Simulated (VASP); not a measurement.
All values below come from modified Becke-Johnson potential (mBJ), VASP's PBE PAW potentials (set 64) (plane waves; VASP).

VASP ran on this input.

INCAR:
```
# general
SYSTEM  = Ga4In4P8
PREC    = Accurate
ENCUT   = 400   # plane-wave cut-off (eV)
LREAL   = Auto   # projection in real space or not
LASPH   = T

# electronic loop
EDIFF   = 1E-6
NELM    = 200   # most electronic steps
ALGO    = Normal   # blocked Davidson
LMAXMIX = 4   # l cut-off of mixed one-centre charges
LMIXTAU = T

# smearing
ISMEAR  = 0   # Gaussian
SIGMA   = 0.05   # width (eV)

# functional
METAGGA = MBJ

# ions
ISIF    = 0

# output
LWAVE   = F
LCHARG  = F
```

File POSCAR:
```
Ga4In4P8
1
    0.0000000000     5.7402467136     5.7402467136
    5.7291896631     0.0016286709     5.7386180427
    5.7291896631     5.7386180427     0.0016286709
Ga P In
4 8 4
Direct
  0.9995508639   0.0004491361   0.0004491361
  0.9996009288   0.9997771912   0.4997771912
  0.9995508639   0.5004491361   0.5004491361
  0.5008446890   0.4997771912   0.9997771912
  0.1147130317   0.1146341275   0.1354641701
  0.1103578354   0.1297771225   0.6297771225
  0.1300879196   0.6297771225   0.1297771225
  0.1147130317   0.6354641701   0.6146341275
  0.6351886707   0.1354641701   0.1146341275
  0.6415191830   0.1194924125   0.6194924125
  0.6194959921   0.6194924125   0.1194924125
  0.6351886707   0.6146341275   0.6354641701
  0.0007755318   0.4999440057   0.9999440057
  0.4995381656   0.0004618344   0.0004618344
  0.4993364568   0.9999440057   0.4999440057
  0.4995381656   0.5004618344   0.5004618344
```

### KPOINTS
```
Automatic
0
G
  4 4 4
```

POTCAR, in this order: Ga_d P In_d (PBE.64 set). Program: vasp_std. Read from the step before: WAVECAR.

Output

### OSZICAR
```
       N       E                     dE             d eps       ncg     rms          rms(c)
DAV:   1     0.175442171156E+04    0.17544E+04   -0.10789E+01  4160   0.226E+01    0.421E+00
DAV:   2     0.175300354069E+04   -0.14182E+01   -0.13717E+01  3096   0.161E+01    0.870E+00
DAV:   3     0.175371932192E+04    0.71578E+00   -0.83083E-01  3746   0.435E+00    0.796E+00
DAV:   4     0.175402725361E+04    0.30793E+00   -0.53789E-02  4078   0.921E-01    0.792E+00
DAV:   5     0.175481746846E+04    0.79021E+00   -0.20133E-02  3430   0.636E-01    0.676E+00
DAV:   6     0.176074188652E+04    0.59244E+01   -0.15348E+00  3298   0.389E+00    0.374E+00
DAV:   7     0.176083713369E+04    0.95247E-01   -0.22813E-01  3520   0.174E+00    0.335E+00
DAV:   8     0.176084902417E+04    0.11890E-01   -0.86069E-03  4256   0.366E-01    0.345E+00
DAV:   9     0.176097100534E+04    0.12198E+00   -0.18148E-03  3922   0.307E-01    0.328E+00
DAV:  10     0.176101417794E+04    0.43173E-01   -0.87079E-03  3726   0.372E-01    0.237E+00
DAV:  11     0.176088540562E+04   -0.12877E+00   -0.60217E-02  4208   0.810E-01    0.642E-01
DAV:  12     0.176099471095E+04    0.10931E+00   -0.10208E-02  3412   0.482E-01    0.626E-01
DAV:  13     0.176113310538E+04    0.13839E+00   -0.24368E-03  3604   0.294E-01    0.735E-01
DAV:  14     0.176102589861E+04   -0.10721E+00   -0.52665E-03  3510   0.403E-01    0.322E-01
DAV:  15     0.176101393851E+04   -0.11960E-01   -0.76099E-04  4120   0.109E-01    0.275E-01
DAV:  16     0.176099081116E+04   -0.23127E-01   -0.12178E-04  3572   0.625E-02    0.236E-01
DAV:  17     0.176094533575E+04   -0.45475E-01   -0.28159E-04  3502   0.567E-02    0.157E-01
DAV:  18     0.176093004850E+04   -0.15287E-01   -0.30115E-04  3444   0.484E-02    0.119E-01
DAV:  19     0.176093599815E+04    0.59496E-02   -0.42328E-05  3202   0.242E-02    0.113E-01
DAV:  20     0.176093642659E+04    0.42845E-03   -0.47139E-06  2858   0.876E-03    0.100E-01
DAV:  21     0.176093778854E+04    0.13620E-02   -0.50657E-06  2608   0.136E-02    0.803E-02
DAV:  22     0.176093597359E+04   -0.18150E-02   -0.41823E-06  2796   0.105E-02    0.594E-02
DAV:  23     0.176093412651E+04   -0.18471E-02   -0.25808E-06  2486   0.568E-03    0.518E-02
DAV:  24     0.176093226236E+04   -0.18642E-02   -0.11752E-06  1932   0.497E-03    0.382E-02
DAV:  25     0.176093236101E+04    0.98655E-04   -0.70528E-07  1936   0.486E-03    0.213E-02
DAV:  26     0.176093417232E+04    0.18113E-02   -0.37379E-07  1854   0.433E-03    0.993E-03
DAV:  27     0.176093515980E+04    0.98748E-03   -0.28793E-07  1836   0.258E-03    0.730E-03
DAV:  28     0.176093541275E+04    0.25295E-03   -0.11969E-07  1836   0.184E-03    0.576E-03
DAV:  29     0.176093544002E+04    0.27268E-04   -0.76132E-08  1812   0.137E-03    0.571E-03
DAV:  30     0.176093602382E+04    0.58380E-03   -0.57713E-08  1812   0.150E-03    0.358E-03
DAV:  31     0.176093586607E+04   -0.15774E-03   -0.94144E-08  1794   0.167E-03    0.290E-03
DAV:  32     0.176093608649E+04    0.22042E-03   -0.77305E-08  1776   0.120E-03    0.338E-03
DAV:  33     0.176093631672E+04    0.23023E-03   -0.39522E-08  1782   0.967E-04    0.354E-03
DAV:  34     0.176093635046E+04    0.33736E-04   -0.25954E-08  1776   0.714E-04    0.392E-03
DAV:  35     0.176093637056E+04    0.20107E-04   -0.18904E-08  1782   0.615E-04    0.428E-03
DAV:  36     0.176093649657E+04    0.12601E-03   -0.14379E-08  1782   0.564E-04    0.424E-03
DAV:  37     0.176093657221E+04    0.75642E-04   -0.11180E-08  1770   0.473E-04    0.398E-03
DAV:  38     0.176093670380E+04    0.13159E-03   -0.87763E-09  1764   0.513E-04    0.326E-03
DAV:  39     0.176093679243E+04    0.88631E-04   -0.74377E-09  1764   0.553E-04    0.254E-03
DAV:  40     0.176093680117E+04    0.87444E-05   -0.55293E-09  1764   0.359E-04    0.252E-03
DAV:  41     0.176093682232E+04    0.21149E-04   -0.41849E-09  1764   0.315E-04    0.280E-03
DAV:  42     0.176093684637E+04    0.24045E-04   -0.33997E-09  1764   0.258E-04    0.280E-03
DAV:  43     0.176093687908E+04    0.32712E-04   -0.30110E-09  1764   0.246E-04    0.336E-03
DAV:  44     0.176093683681E+04   -0.42275E-04   -0.25751E-09  1764   0.227E-04    0.391E-03
DAV:  45     0.176093684486E+04    0.80543E-05   -0.20830E-09  1758   0.206E-04    0.390E-03
DAV:  46     0.176093683914E+04   -0.57239E-05   -0.17273E-09  1746   0.169E-04    0.414E-03
DAV:  47     0.176093690987E+04    0.70735E-04   -0.19347E-09  1746   0.287E-04    0.347E-03
DAV:  48     0.176093692123E+04    0.11361E-04   -0.13241E-09  1746   0.204E-04    0.342E-03
DAV:  49     0.176093692376E+04    0.25303E-05   -0.88876E-10  1746   0.136E-04    0.345E-03
DAV:  50     0.176093691710E+04   -0.66629E-05   -0.74166E-10  1746   0.134E-04    0.354E-03
DAV:  51     0.176093697227E+04    0.55171E-04   -0.79570E-10  1746   0.342E-04    0.327E-03
DAV:  52     0.176093698621E+04    0.13936E-04   -0.14842E-09  1734   0.723E-04    0.260E-03
DAV:  53     0.176093708218E+04    0.95976E-04   -0.17697E-09  1728   0.442E-04    0.141E-03
DAV:  54     0.176093708713E+04    0.49535E-05   -0.95532E-10  1728   0.263E-04    0.843E-04
DAV:  55     0.176093710190E+04    0.14762E-04   -0.39316E-10  1728   0.170E-04    0.319E-04
DAV:  56     0.176093710254E+04    0.63818E-06   -0.29208E-10  1728   0.156E-04
   1 F= 0.17609371E+04 E0= 0.17609371E+04  d E =-.542258E-15
```

**OUTCAR**
```
------------------------ aborting loop because EDIFF is reached ----------------------------------------
  volume of cell :      377.34
      direct lattice vectors                 reciprocal lattice vectors
     0.000000000  5.740246714  5.740246714    -0.087272377  0.087104270  0.087104270
     5.729189663  0.001628671  5.738618043     0.087272377 -0.087153726  0.087153726
     5.729189663  5.738618043  0.001628671     0.087272377  0.087153726 -0.087153726
 POSITION                                       TOTAL-FORCE (eV/Angst)
 -----------------------------------------------------------------------------------
      0.00515      5.74025      5.74025         0.584701     -0.000000     -0.000000
      8.59123      8.60761     11.47611        -0.039928     -0.703801     -0.703801
      5.73434      8.61037      8.61037         0.584701     -0.000000     -0.000000
      8.59123      8.61313      5.74463        -0.039928      0.703801      0.703801
      1.43286      1.43604      1.31654        -0.030447     -0.021949      0.078376
      4.35163      4.24774      1.37925        -0.101292      0.071029      0.071029
      4.35163      1.49250      4.36100        -0.101292     -0.071029     -0.071029
      7.16205      4.18667      4.30617        -0.030447      0.078376     -0.021949
      1.43286      4.30420      4.42370        -0.030447      0.021949     -0.078376
      4.23378      7.23770      4.36921        -0.057761     -0.019510     -0.019510
      4.23378      4.24279      7.11128        -0.057761      0.019510      0.019510
      7.16205      7.29383      7.17433        -0.030447     -0.078376      0.021949
      8.59314      5.74356      2.87507        -0.045679     -0.199283     -0.199283
      0.00529      2.87012      2.87012        -0.279147      0.000000      0.000000
      8.59314      5.73693      8.60543        -0.045679      0.199283      0.199283
      5.73448      5.74025      5.74025        -0.279147      0.000000      0.000000
 -----------------------------------------------------------------------------------
    total drift:                                0.876054      0.001403      0.001402
  FREE ENERGIE OF THE ION-ELECTRON SYSTEM (eV)
  ---------------------------------------------------
  free  energy   TOTEN  =      1760.9371025355 eV

  energy  without entropy=     1760.9371025355  energy(sigma->0) =     1760.93710254

     CMBJ =    1.0000

     CMBJA=   -0.0120

     CMBJB=    1.0230

     CMBJE=    0.5000

    CMBJ =    1.2178
```
(Selected blocks of OUTCAR.)

OUTCAR:
```
 val. band max:        4.5026210315   @ k =   0.0000   0.0000   0.0000

 cond. band min:       6.1305103070   @ k =   0.0000   0.0000   0.0000


 Fermi energy:         4.7659602528

 k-point     1 :       0.0000    0.0000    0.0000
  band No.  band energies     occupation
      1     -10.3157      2.00000
      2     -10.3138      2.00000
      3     -10.3095      2.00000
      4     -10.3040      2.00000
      5     -10.2778      2.00000
      6     -10.2629      2.00000
      7     -10.2541      2.00000
      8     -10.2528      2.00000
      9     -10.2280      2.00000
     10     -10.2171      2.00000
     11     -10.2152      2.00000
     12     -10.2095      2.00000
     13     -10.1810      2.00000
     14     -10.1743      2.00000
     15     -10.1629      2.00000
     16     -10.1544      2.00000
     17     -10.1180      2.00000
     18     -10.1176      2.00000
     19     -10.1076      2.00000
     20     -10.1060      2.00000
     21     -10.0316      2.00000
     22      -9.9994      2.00000
     23      -9.9739      2.00000
     24      -9.9517      2.00000
     25      -9.9473      2.00000
     26      -9.9104      2.00000
     27      -9.8898      2.00000
     28      -9.8747      2.00000
     29      -9.8673      2.00000
     30      -9.8547      2.00000
     31      -9.8445      2.00000
     32      -9.8365      2.00000
     33      -9.7891      2.00000
     34      -9.7679      2.00000
     35      -9.7590      2.00000
     36      -9.7415      2.00000
     37      -9.7399      2.00000
     38      -9.7326      2.00000
     39      -9.7175      2.00000
     40      -9.6878      2.00000
     41      -7.0494      2.00000
     42      -5.4094      2.00000
     43      -5.3627      2.00000
     44      -5.3358      2.00000
     45      -5.3216      2.00000
     46      -4.6639      2.00000
     47      -4.6512      2.00000
     48      -4.6393      2.00000
     49      -1.6143      2.00000
     50      -1.4565      2.00000
     51      -1.2790      2.00000
...
```

mBJ is a potential without an energy functional, so only the levels count. Unless said otherwise, spin-orbit coupling is left out, though it shifts the bands of the heavy elements here.

The cell's shape comes from a PBE relaxation.
